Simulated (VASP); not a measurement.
Level of theory: PBE GGA, VASP's PBE PAW potentials (set 64) (plane waves; VASP).

The input files of a VASP run:

### INCAR
```
ALGO = Normal
EDIFF = 1E-6
EDIFFG = -0.02
ENCUT = 400
GGA = PE
IBRION = 2
ISIF = 3
ISMEAR = 1
ISPIN = 2
LASPH = T
LCHARG = F
LMAXMIX = 4
LORBIT = 10
LREAL = F
LWAVE = F
MAGMOM = ...
NELM = 100
NSW = 60
PREC = Accurate
SIGMA = 0.1
SYSTEM = CoSn
```

File KPOINTS:
```
Automatic mesh
0
gamma
 6 6 7
```

**POSCAR**
```
CoSn
1
    2.6467932732    -4.5843803189     0.0000000000
    2.6467932732     4.5843803189     0.0000000000
    0.0000000000    -0.0000000000     4.2192864714
Co Sn
3 3
Direct
  0.5000000000   0.0000000000   1.0000000000
  0.5000000000   0.5000000000   1.0000000000
  0.0000000000   0.5000000000   1.0000000000
  0.0000000000   0.0000000000   1.0000000000
  0.3333330000   0.6666670000   0.5000000000
  0.6666670000   0.3333330000   0.5000000000
```

POTCAR, in this order: Co Sn_d (PBE.64 set). Program: vasp_std.

Output

OSZICAR:
```
       N       E                     dE             d eps       ncg     rms          rms(c)
DAV:   1     0.643495054420E+03    0.64350E+03   -0.26608E+04  5280   0.206E+03
DAV:   2     0.647192758899E+02   -0.57878E+03   -0.55723E+03  5152   0.531E+02
DAV:   3    -0.295633650657E+02   -0.94283E+02   -0.91268E+02  5380   0.197E+02
DAV:   4    -0.341538288044E+02   -0.45905E+01   -0.45613E+01  5842   0.500E+01
DAV:   5    -0.342934990821E+02   -0.13967E+00   -0.13965E+00  7070   0.783E+00    0.190E+01
DAV:   6    -0.415753352843E+02   -0.72818E+01   -0.39633E+01  6096   0.648E+01    0.283E+01
DAV:   7    -0.330415230730E+02    0.85338E+01   -0.23316E+01  5984   0.487E+01    0.621E+00
DAV:   8    -0.331346269716E+02   -0.93104E-01   -0.21134E+00  6096   0.102E+01    0.455E+00
DAV:   9    -0.332484046850E+02   -0.11378E+00   -0.61403E-01  5910   0.659E+00    0.148E+00
DAV:  10    -0.332522740057E+02   -0.38693E-02   -0.63448E-02  5962   0.272E+00    0.901E-01
DAV:  11    -0.332496923430E+02    0.25817E-02   -0.18946E-02  6212   0.162E+00    0.350E-01
DAV:  12    -0.332500139517E+02   -0.32161E-03   -0.41638E-03  5800   0.562E-01    0.127E-01
DAV:  13    -0.332499815943E+02    0.32357E-04   -0.10396E-03  6406   0.414E-01    0.105E-01
DAV:  14    -0.332500049255E+02   -0.23331E-04   -0.30518E-04  6980   0.185E-01    0.746E-02
DAV:  15    -0.332500415053E+02   -0.36580E-04   -0.74916E-05  6268   0.114E-01    0.160E-02
DAV:  16    -0.332500443755E+02   -0.28701E-05   -0.91665E-06  5708   0.231E-02    0.103E-02
DAV:  17    -0.332500449703E+02   -0.59482E-06   -0.10439E-06  3738   0.121E-02
   1 F= -.33250045E+02 E0= -.33251816E+02  d E =-.332500E+02  mag=    -0.0002
       N       E                     dE             d eps       ncg     rms          rms(c)
DAV:   1    -0.332570093051E+02   -0.69649E-02   -0.11835E-01  5712   0.376E+00    0.627E-01
DAV:   2    -0.332613061664E+02   -0.42969E-02   -0.57119E-02  5720   0.272E+00    0.792E-01
DAV:   3    -0.332508846654E+02    0.10422E-01   -0.28835E-02  5856   0.190E+00    0.197E-01
DAV:   4    -0.332501547671E+02    0.72990E-03   -0.21023E-03  6804   0.472E-01    0.398E-02
DAV:   5    -0.332501172922E+02    0.37475E-04   -0.22619E-04  6280   0.145E-01    0.117E-02
DAV:   6    -0.332501129971E+02    0.42951E-05   -0.20913E-05  5812   0.423E-02    0.600E-03
DAV:   7    -0.332501126267E+02    0.37042E-06   -0.13856E-06  3106   0.129E-02
   2 F= -.33250113E+02 E0= -.33251958E+02  d E =-.676564E-04  mag=    -0.0000
       N       E                     dE             d eps       ncg     rms          rms(c)
DAV:   1    -0.332512463248E+02   -0.11333E-02   -0.18329E-02  5712   0.147E+00    0.247E-01
DAV:   2    -0.332518727379E+02   -0.62641E-03   -0.87266E-03  5708   0.107E+00    0.308E-01
DAV:   3    -0.332502896781E+02    0.15831E-02   -0.44374E-03  5856   0.746E-01    0.786E-02
DAV:   4    -0.332501789483E+02    0.11073E-03   -0.33108E-04  6836   0.190E-01    0.157E-02
DAV:   5    -0.332501787160E+02    0.23231E-06   -0.35772E-05  6224   0.573E-02    0.474E-03
DAV:   6    -0.332501793243E+02   -0.60836E-06   -0.31804E-06  4844   0.167E-02
   3 F= -.33250179E+02 E0= -.33251994E+02  d E =-.134354E-03  mag=     0.0000
```

File OUTCAR:
```
------------------------ aborting loop because EDIFF is reached ----------------------------------------
  FORCE on cell =-STRESS in cart. coord.  units (eV):
  Direction    XX          YY          ZZ          XY          YZ          ZX
  --------------------------------------------------------------------------------------
  Total       -0.0497983     -0.0497983      0.0058437      0.0000000      0.0000000     -0.0000000
  in kB       -0.7779635     -0.7779635      0.0912913      0.0000000      0.0000000     -0.0000000
  external PRESSURE =      -0.4882119 kB  Pullay stress =       0.0000000 kB
  volume of cell :      102.56
      direct lattice vectors                 reciprocal lattice vectors
     2.647448650 -4.585515465  0.000000000     0.188861076 -0.109038995 -0.000000000
     2.647448650  4.585515465 -0.000000000     0.188861076  0.109038995  0.000000000
     0.000000000 -0.000000000  4.223967788     0.000000000  0.000000000  0.236744230
 POSITION                                       TOTAL-FORCE (eV/Angst)
 -----------------------------------------------------------------------------------
      1.32372     -2.29276      4.22397        -0.000000     -0.000000      0.000000
      2.64745     -0.00000      0.00000        -0.000000     -0.000000      0.000000
      1.32372      2.29276     -0.00000        -0.000000     -0.000000      0.000000
      0.00000     -0.00000      0.00000        -0.000000     -0.000000      0.000000
      2.64745      1.52851      2.11198         0.000000      0.000000     -0.000000
      2.64745     -1.52851      2.11198        -0.000000      0.000000      0.000000
 -----------------------------------------------------------------------------------
    total drift:                                0.000000      0.000000      0.000000
  FREE ENERGIE OF THE ION-ELECTRON SYSTEM (eV)
  ---------------------------------------------------
  free  energy   TOTEN  =       -33.2501793243 eV

  energy  without entropy=      -33.2556222153  energy(sigma->0) =      -33.25199362

 total charge

# of ion       s       p       d       tot
------------------------------------------
    1        0.395   0.451   7.464   8.310
    2        0.395   0.451   7.464   8.310
    3        0.395   0.451   7.464   8.310
    4        1.162   1.095  10.035  12.292
    5        1.130   1.241  10.064  12.435
    6        1.130   1.241  10.064  12.435
--------------------------------------------------
tot          4.608   4.930  52.554  62.092

 magnetization (x)

# of ion       s       p       d       tot
------------------------------------------
    1        0.000   0.000   0.000   0.000
    2        0.000   0.000   0.000   0.000
    3        0.000   0.000   0.000   0.000
    4        0.000  -0.000  -0.000  -0.000
    5        0.000  -0.000  -0.000  -0.000
    6        0.000  -0.000  -0.000  -0.000
--------------------------------------------------
tot          0.000  -0.000   0.000   0.000

 reached required accuracy - stopping structural energy minimisation
```
(Selected blocks of OUTCAR.)

File CONTCAR:
```
CoSn
   1.00000000000000
     2.6474486501446570   -4.5855154649864645    0.0000000000000000
     2.6474486501446570    4.5855154649864645   -0.0000000000000000
     0.0000000000000000   -0.0000000000000000    4.2239677875812731
  Co              Sn
     3     3
Direct
     0.5000000000000000    0.0000000000000000    1.0000000000000000
     0.5000000000000000    0.5000000000000000    0.0000000000000000
     0.0000000000000000    0.5000000000000000    0.0000000000000000
     0.0000000000000000    0.0000000000000000    0.0000000000000000
     0.3333330000000032    0.6666669999999968    0.5000000000000000
     0.6666669999999968    0.3333330000000032    0.5000000000000000
```

The compound is CoSn in the sg191 structure. This run relaxes it. It started spin-polarised and ended non-magnetic, with zero moment on every site. Symmetry was kept, so distortions that lower it aren't found. The start is the result of an earlier pass.
